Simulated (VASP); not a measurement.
OSZICAR of a VASP finite-difference run (IBRION = 6) for the elastic constants of TiC (rock salt):

OSZICAR:
```
...
DAV:   6    -0.197961957560E+02    0.23490E-03   -0.21688E-03  5972   0.571E-01    0.587E-02
DAV:   7    -0.197962538902E+02   -0.58134E-04   -0.38511E-04  5212   0.215E-01    0.201E-02
DAV:   8    -0.197962552925E+02   -0.14022E-05   -0.40272E-05  5296   0.681E-02    0.184E-02
DAV:   9    -0.197962573514E+02   -0.20589E-05   -0.76947E-06  4892   0.347E-02    0.224E-03
DAV:  10    -0.197962573303E+02    0.21136E-07   -0.36651E-07  5500   0.648E-03
   7 F= -.19796257E+02 E0= -.19796193E+02  d E =-.193518E-03
       N       E                     dE             d eps       ncg     rms          rms(c)
DAV:   1    -0.198679837785E+02   -0.71726E-01   -0.19209E+00 15168   0.246E+01    0.231E+00
DAV:   2    -0.198169411398E+02    0.51043E-01   -0.26544E-01 15596   0.814E+00    0.872E-01
DAV:   3    -0.198033844389E+02    0.13557E-01   -0.43477E-02 18448   0.238E+00    0.440E-01
DAV:   4    -0.198007671627E+02    0.26173E-02   -0.16665E-02 20872   0.157E+00    0.211E-01
DAV:   5    -0.198015981521E+02   -0.83099E-03   -0.33958E-03 15888   0.777E-01    0.111E-01
DAV:   6    -0.198014852422E+02    0.11291E-03   -0.56700E-04 17040   0.281E-01    0.265E-02
DAV:   7    -0.198014987755E+02   -0.13533E-04   -0.93002E-05 15728   0.970E-02    0.688E-03
DAV:   8    -0.198014988146E+02   -0.39046E-07   -0.11021E-05 19076   0.287E-02    0.899E-03
DAV:   9    -0.198014985791E+02    0.23551E-06   -0.22118E-06 14728   0.190E-02    0.156E-03
DAV:  10    -0.198014987430E+02   -0.16392E-06   -0.10146E-07  9976   0.396E-03    0.415E-04
DAV:  11    -0.198014987350E+02    0.80072E-08   -0.95275E-09  7636   0.111E-03
   8 F= -.19801499E+02 E0= -.19801433E+02  d E =-.196701E-03
       N       E                     dE             d eps       ncg     rms          rms(c)
DAV:   1    -0.198275207845E+02   -0.26022E-01   -0.82712E-01 14540   0.150E+01    0.122E+00
DAV:   2    -0.198098306664E+02    0.17690E-01   -0.34686E-02 14396   0.264E+00    0.678E-01
DAV:   3    -0.198014748279E+02    0.83558E-02   -0.66189E-03 17284   0.187E+00    0.496E-02
DAV:   4    -0.198015167435E+02   -0.41916E-04   -0.11804E-03 14820   0.463E-01    0.244E-02
DAV:   5    -0.198014995761E+02    0.17167E-04   -0.34412E-05 19528   0.977E-02    0.101E-02
DAV:   6    -0.198014987715E+02    0.80462E-06   -0.37722E-06 16300   0.281E-02    0.318E-03
DAV:   7    -0.198014987480E+02    0.23521E-07   -0.15494E-07 13796   0.578E-03
   9 F= -.19801499E+02 E0= -.19801433E+02  d E =-.196622E-03
       N       E                     dE             d eps       ncg     rms          rms(c)
DAV:   1    -0.197932253855E+02    0.82734E-02   -0.79022E-01 14960   0.146E+01    0.797E-01
DAV:   2    -0.197938565045E+02   -0.63112E-03   -0.29904E-02 15020   0.211E+00    0.469E-01
DAV:   3    -0.197997999032E+02   -0.59434E-02   -0.35592E-03 17992   0.137E+00    0.558E-02
DAV:   4    -0.198002831857E+02   -0.48328E-03   -0.66733E-04 14856   0.356E-01    0.333E-02
DAV:   5    -0.198009825027E+02   -0.69932E-03   -0.32369E-05 18960   0.116E-01    0.105E-02
DAV:   6    -0.198014282480E+02   -0.44575E-03   -0.85560E-06 18200   0.443E-02    0.266E-03
DAV:   7    -0.198014847231E+02   -0.56475E-04   -0.68198E-07 17672   0.105E-02    0.809E-04
DAV:   8    -0.198014952693E+02   -0.10546E-04   -0.27088E-08  8296   0.230E-03    0.127E-04
DAV:   9    -0.198014977195E+02   -0.24501E-05   -0.48803E-09  7520   0.993E-04    0.114E-04
DAV:  10    -0.198014985689E+02   -0.84944E-06   -0.16234E-09  7336   0.563E-04    0.450E-05
DAV:  11    -0.198014986961E+02   -0.12724E-06   -0.50311E-10  7348   0.319E-04    0.137E-05
DAV:  12    -0.198014987670E+02   -0.70846E-07   -0.17175E-10  7256   0.147E-04
  10 F= -.19801499E+02 E0= -.19801433E+02  d E =-.196687E-03
       N       E                     dE             d eps       ncg     rms          rms(c)
DAV:   1    -0.198276518105E+02   -0.26153E-01   -0.80446E-01 15100   0.151E+01    0.122E+00
DAV:   2    -0.198098527011E+02    0.17799E-01   -0.34202E-02 14532   0.269E+00    0.678E-01
DAV:   3    -0.198015507702E+02    0.83019E-02   -0.67275E-03 17604   0.188E+00    0.821E-02
DAV:   4    -0.198015396467E+02    0.11124E-04   -0.12571E-03 15096   0.484E-01    0.319E-02
DAV:   5    -0.198015014319E+02    0.38215E-04   -0.57686E-05 17640   0.148E-01    0.146E-02
DAV:   6    -0.198014988400E+02    0.25919E-05   -0.82038E-06 15740   0.408E-02    0.356E-03
DAV:   7    -0.198014987959E+02    0.44085E-07   -0.33878E-07 17124   0.865E-03
  11 F= -.19801499E+02 E0= -.19801433E+02  d E =-.196620E-03
       N       E                     dE             d eps       ncg     rms          rms(c)
DAV:   1    -0.198133780893E+02   -0.11879E-01   -0.71812E-01 15520   0.141E+01    0.790E-01
DAV:   2    -0.198065702847E+02    0.68078E-02   -0.27036E-02 15240   0.213E+00    0.468E-01
DAV:   3    -0.198015152753E+02    0.50550E-02   -0.37206E-03 17980   0.143E+00    0.441E-02
DAV:   4    -0.198015242810E+02   -0.90057E-05   -0.66192E-04 14796   0.347E-01    0.218E-02
DAV:   5    -0.198015007321E+02    0.23549E-04   -0.25729E-05 21276   0.960E-02    0.548E-03
DAV:   6    -0.198014992709E+02    0.14611E-05   -0.37595E-06 15768   0.295E-02    0.249E-03
DAV:   7    -0.198014988842E+02    0.38669E-06   -0.19990E-07 15444   0.603E-03    0.951E-04
DAV:   8    -0.198014987168E+02    0.16745E-06   -0.32493E-08  7720   0.241E-03    0.178E-04
DAV:   9    -0.198014987298E+02   -0.13022E-07   -0.53211E-09  7552   0.104E-03
  12 F= -.19801499E+02 E0= -.19801433E+02  d E =-.196713E-03
       N       E                     dE             d eps       ncg     rms          rms(c)
DAV:   1    -0.198274400818E+02   -0.25941E-01   -0.80847E-01 15428   0.153E+01    0.122E+00
DAV:   2    -0.198098272475E+02    0.17613E-01   -0.35874E-02 14352   0.271E+00    0.678E-01
DAV:   3    -0.198014984425E+02    0.83288E-02   -0.67158E-03 17656   0.187E+00    0.611E-02
DAV:   4    -0.198015340539E+02   -0.35611E-04   -0.11895E-03 14960   0.462E-01    0.307E-02
DAV:   5    -0.198015003866E+02    0.33667E-04   -0.45119E-05 17748   0.136E-01    0.128E-02
DAV:   6    -0.198014988186E+02    0.15680E-05   -0.66284E-06 15732   0.381E-02    0.294E-03
DAV:   7    -0.198014987803E+02    0.38330E-07   -0.22903E-07 15616   0.764E-03
  13 F= -.19801499E+02 E0= -.19801433E+02  d E =-.196609E-03
       N       E                     dE             d eps       ncg     rms          rms(c)
DAV:   1    -0.197901997301E+02    0.11299E-01   -0.97842E-01  6096   0.278E+01    0.564E-01
DAV:   2    -0.198008439914E+02   -0.10644E-01   -0.13088E-01  4728   0.400E+00    0.332E-01
DAV:   3    -0.198013481654E+02   -0.50417E-03   -0.28528E-03  7100   0.883E-01    0.114E-01
DAV:   4    -0.198025521533E+02   -0.12040E-02   -0.43409E-04  6456   0.414E-01    0.135E-02
DAV:   5    -0.198025993494E+02   -0.47196E-04   -0.54731E-05  5572   0.983E-02    0.667E-03
DAV:   6    -0.198026571436E+02   -0.57794E-04   -0.42090E-06  6064   0.345E-02    0.167E-03
DAV:   7    -0.198026675900E+02   -0.10446E-04   -0.71095E-07  5544   0.129E-02    0.962E-04
DAV:   8    -0.198026743168E+02   -0.67268E-05   -0.63012E-08  2924   0.572E-03    0.213E-04
DAV:   9    -0.198026759683E+02   -0.16516E-05   -0.38733E-08  2580   0.275E-03    0.697E-05
DAV:  10    -0.198026761483E+02   -0.17998E-06   -0.72139E-09  2520   0.108E-03    0.293E-05
DAV:  11    -0.198026761884E+02   -0.40060E-07   -0.11227E-09  2468   0.476E-04
  14 F= -.19802676E+02 E0= -.19802567E+02  d E =-.328349E-03
       N       E                     dE             d eps       ncg     rms          rms(c)
DAV:   1    -0.197863743999E+02    0.16302E-01   -0.20121E+00  5852   0.429E+01    0.339E-01
DAV:   2    -0.198025383623E+02   -0.16164E-01   -0.18136E-01  4744   0.474E+00    0.154E-01
DAV:   3    -0.198027063178E+02   -0.16796E-03   -0.33307E-03  6080   0.588E-01    0.844E-02
DAV:   4    -0.198026764382E+02    0.29880E-04   -0.18987E-04  5012   0.160E-01    0.963E-03
DAV:   5    -0.198026761576E+02    0.28053E-06   -0.10667E-05  5844   0.335E-02    0.651E-03
DAV:   6    -0.198026761832E+02   -0.25560E-07   -0.78486E-07  5360   0.105E-02
  15 F= -.19802676E+02 E0= -.19802567E+02  d E =-.328182E-03
       N       E                     dE             d eps       ncg     rms          rms(c)
DAV:   1    -0.197969452158E+02    0.57309E-02   -0.11434E+00  5764   0.272E+01    0.162E-01
DAV:   2    -0.198027018571E+02   -0.57566E-02   -0.65079E-02  4720   0.296E+00    0.813E-02
DAV:   3    -0.198026790899E+02    0.22767E-04   -0.12209E-03  6428   0.383E-01    0.355E-02
DAV:   4    -0.198026781261E+02    0.96379E-06   -0.81973E-05  4988   0.109E-01    0.148E-02
DAV:   5    -0.198026771827E+02    0.94343E-06   -0.47542E-06  6036   0.354E-02    0.559E-03
DAV:   6    -0.198026769696E+02    0.21304E-06   -0.84022E-07  5816   0.137E-02    0.119E-03
DAV:   7    -0.198026769717E+02   -0.20812E-08   -0.12470E-07  3404   0.579E-03
  16 F= -.19802677E+02 E0= -.19802568E+02  d E =-.328317E-03
       N       E                     dE             d eps       ncg     rms          rms(c)
DAV:   1    -0.198035361409E+02   -0.85917E-03   -0.14602E+00  4704   0.823E+00    0.197E-01
DAV:   2    -0.198030745871E+02    0.46155E-03   -0.10360E-02  5888   0.893E-01    0.105E-01
DAV:   3    -0.198026740581E+02    0.40053E-03   -0.15408E-03  5232   0.339E-01    0.314E-02
DAV:   4    -0.198026792453E+02   -0.51872E-05   -0.18093E-04  5516   0.136E-01    0.208E-02
DAV:   5    -0.198026777409E+02    0.15044E-05   -0.36476E-06  5584   0.237E-02    0.158E-02
DAV:   6    -0.198026769534E+02    0.78744E-06   -0.25498E-06  6084   0.282E-02    0.180E-03
DAV:   7    -0.198026769654E+02   -0.11974E-07   -0.54375E-07  4964   0.985E-03
  17 F= -.19802677E+02 E0= -.19802567E+02  d E =-.328406E-03
```

Task: Which electronic solver shows in the log?

Result: It is blocked Davidson (ALGO = Normal, or the opening steps of other solvers). The INCAR had ALGO = Normal.

Task: Can the final energy be trusted as converged?

Result: The run converged electronically, but its last energy is that of a distorted structure, not of the relaxed crystal. It ran with EDIFF = 1E-7, NELM = 100 (PBEsol GGA, plane waves, VASP's PBE PAW potentials (set 64)).

The compound is TiC in the rock salt structure. It was relaxed first.
